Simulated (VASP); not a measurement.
```
CELL_PARAMETERS angstrom
      0.00000     2.74000     2.74000
      2.74000     0.00000     2.74000
      2.74000     2.74000     0.00000
ATOMIC_POSITIONS crystal
  Yb 0.00000 0.00000 0.00000
```

The numbers are results of rev-vdW-DF2, VASP's PBE PAW potentials (set 64) (plane waves; VASP), not measurements. Run with 520 eV cut-off, 10×10×10 Γ-centred mesh, first-order Methfessel-Paxton smearing of 0.10 eV, potentials Yb_2.

The 4f electrons are frozen in the core of the lanthanide potential, so the 4f levels are missing. In divalent Yb, as here, the 4f shell is full and carries no moment. Energy and stress use the plane-wave basis of the starting cell.

### Question
The ions, cell shape and volume are relaxed. Predict the relaxed structure.

### Answer

```
CELL_PARAMETERS angstrom
      0.00000     2.65474     2.65474
      2.65474     0.00000     2.65474
      2.65474     2.65474     0.00000
ATOMIC_POSITIONS crystal
  Yb 0.00000 0.00000 0.00000
```
Space group Fm-3m (225), at a tolerance of 0.03 Å.

### Question
How do energy and volume change from the first to the last step?

### Answer
The energy (σ→0) changes by -16.9 meV/atom and the volume by -9.0 %, in 4 ionic steps.

| step | E(σ→0) (eV) | max force (eV/Å) | pressure (GPa) | volume (Å³) |
|---|---|---|---|---|
| 1 | 0.7125 | 0.000 | -1.33 | 41.14 |
| 2 | 0.6994 | 0.000 | -0.70 | 39.14 |
| 3 | 0.6957 | 0.000 | -0.14 | 37.75 |
| 4 | 0.6956 | 0.000 | 0.00 | 37.42 |

The compound is Yb in the fcc structure. This run relaxes it. Symmetry was kept, so distortions that lower it aren't found.
